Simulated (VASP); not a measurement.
Level of theory: LDA (Ceperley-Alder, Perdew-Zunger), VASP's LDA PAW potentials (set 64) (plane waves; VASP 6.6.1).

The input files of a VASP run:

### INCAR
```
# general
SYSTEM=Li2S
PREC  =Accurate
ENCUT =520
LREAL =F
LASPH =T

# electronic loop
EDIFF =1E-7
NELM  =100
ALGO  =Normal

# smearing
ISMEAR=0
SIGMA =0.05

# ions
ISIF  =2

# output
LWAVE =F
LCHARG=F
```

KPOINTS:
```
Automatic mesh
0
Gamma
8 8 8
0 0 0
```

**POSCAR**
```
Li2S
1
    0.0000000000     2.7827538380     2.7827538380
    2.7827538380     0.0000000000     2.7827538380
    2.7827538380     2.7827538380     0.0000000000
Li S
2 1
Direct
  0.2500000000   0.2500000000   0.2500000000
  0.7500000000   0.7500000000   0.7500000000
  0.0000000000   0.0000000000   0.0000000000
```

POTCAR, in this order: Li_sv S (LDA.64 set). Program: vasp_std.

Output

OSZICAR:
```
       N       E                     dE             d eps       ncg     rms          rms(c)
DAV:   1     0.390181832869E+02    0.39018E+02   -0.57239E+03   580   0.116E+03
DAV:   2    -0.713114828645E+01   -0.46149E+02   -0.43687E+02   738   0.197E+02
DAV:   3    -0.131291103296E+02   -0.59980E+01   -0.59788E+01  1020   0.584E+01
DAV:   4    -0.133468777820E+02   -0.21777E+00   -0.21765E+00   892   0.130E+01
DAV:   5    -0.133512358346E+02   -0.43581E-02   -0.43578E-02   842   0.152E+00    0.404E+00
DAV:   6    -0.130492928712E+02    0.30194E+00   -0.63558E-01   624   0.355E+00    0.302E+00
DAV:   7    -0.130162987343E+02    0.32994E-01   -0.17803E-01   848   0.197E+00    0.171E+00
DAV:   8    -0.130151010218E+02    0.11977E-02   -0.21781E-02   718   0.108E+00    0.542E-01
DAV:   9    -0.130145616177E+02    0.53940E-03   -0.19897E-03   756   0.242E-01    0.207E-01
DAV:  10    -0.130146494817E+02   -0.87864E-04   -0.18671E-04   672   0.972E-02    0.606E-02
DAV:  11    -0.130146503044E+02   -0.82273E-06   -0.98185E-06   886   0.292E-02    0.246E-02
DAV:  12    -0.130146504396E+02   -0.13519E-06   -0.25879E-06   686   0.974E-03    0.152E-02
DAV:  13    -0.130146503261E+02    0.11359E-06   -0.36320E-07   742   0.468E-03    0.255E-03
DAV:  14    -0.130146503227E+02    0.34000E-08   -0.11522E-08   334   0.111E-03
   1 F= -.13014650E+02 E0= -.13014650E+02  d E =-.222476E-20
```

OUTCAR:
```
------------------------ aborting loop because EDIFF is reached ----------------------------------------
  FORCE on cell =-STRESS in cart. coord.  units (eV):
  Direction    XX          YY          ZZ          XY          YZ          ZX
  --------------------------------------------------------------------------------------
  Total       -0.0056603     -0.0056603     -0.0056603      0.0000000      0.0000000     -0.0000000
  in kB       -0.2104260     -0.2104260     -0.2104260      0.0000000      0.0000000     -0.0000000
  external PRESSURE =      -0.2104260 kB  Pullay stress =       0.0000000 kB
  volume of cell :       43.10
      direct lattice vectors                 reciprocal lattice vectors
     0.000000000  2.782753838  2.782753838    -0.179678128  0.179678128  0.179678128
     2.782753838  0.000000000  2.782753838     0.179678128 -0.179678128  0.179678128
     2.782753838  2.782753838  0.000000000     0.179678128  0.179678128 -0.179678128
 POSITION                                       TOTAL-FORCE (eV/Angst)
 -----------------------------------------------------------------------------------
      1.39138      1.39138      1.39138        -0.000000     -0.000000     -0.000000
      4.17413      4.17413      4.17413         0.000000      0.000000      0.000000
      0.00000      0.00000      0.00000        -0.000000      0.000000      0.000000
 -----------------------------------------------------------------------------------
    total drift:                                0.000000     -0.000000      0.000000
  FREE ENERGIE OF THE ION-ELECTRON SYSTEM (eV)
  ---------------------------------------------------
  free  energy   TOTEN  =       -13.0146503227 eV

  energy  without entropy=      -13.0146503227  energy(sigma->0) =      -13.01465032
```
(Selected blocks of OUTCAR.)

File OUTCAR:
```
 val. band max:        1.8434612765   @ k =   0.0000   0.0000   0.0000

 cond. band min:       4.9575458416   @ k =   0.5000   0.5000   0.0000


 Fermi energy:         2.1550972469

 k-point     1 :       0.0000    0.0000    0.0000
  band No.  band energies     occupation
      1     -41.2516      2.00000
      2     -41.1883      2.00000
      3      -9.3218      2.00000
      4       1.8435      2.00000
      5       1.8435      2.00000
      6       1.8435      2.00000
      7       6.2840      0.00000
      8       7.8778      0.00000
      9       7.8778      0.00000
     10       7.8778      0.00000

 k-point     2 :       0.1250    0.0000    0.0000
  band No.  band energies     occupation
      1     -41.2490      2.00000
      2     -41.1903      2.00000
      3      -9.2587      2.00000
      4       1.1803      2.00000
      5       1.7410      2.00000
      6       1.7410      2.00000
      7       6.7095      0.00000
      8       8.1339      0.00000
      9       8.1339      0.00000
     10       8.3134      0.00000

 k-point     3 :       0.2500    0.0000    0.0000
  band No.  band energies     occupation
      1     -41.2415      2.00000
      2     -41.1967      2.00000
      3      -9.0954      2.00000
      4      -0.0197      2.00000
      5       1.5225      2.00000
      6       1.5225      2.00000
      7       7.3451      0.00000
      8       8.4813      0.00000
      9       8.4813      0.00000
     10       9.3181      0.00000

 k-point     4 :       0.3750    0.0000    0.0000
  band No.  band energies     occupation
      1     -41.2307      2.00000
      2     -41.2064      2.00000
      3      -8.9131      2.00000
      4      -0.9703      2.00000
      5       1.3351      2.00000
      6       1.3351      2.00000
      7       7.8827      0.00000
      8       8.3693      0.00000
      9       8.3693      0.00000
     10      10.1177      0.00000

 k-point     5 :       0.5000    0.0000    0.0000
...
```

The compound is Li2S in the antifluorite structure. It was relaxed first, which changed the volume by -8 %.
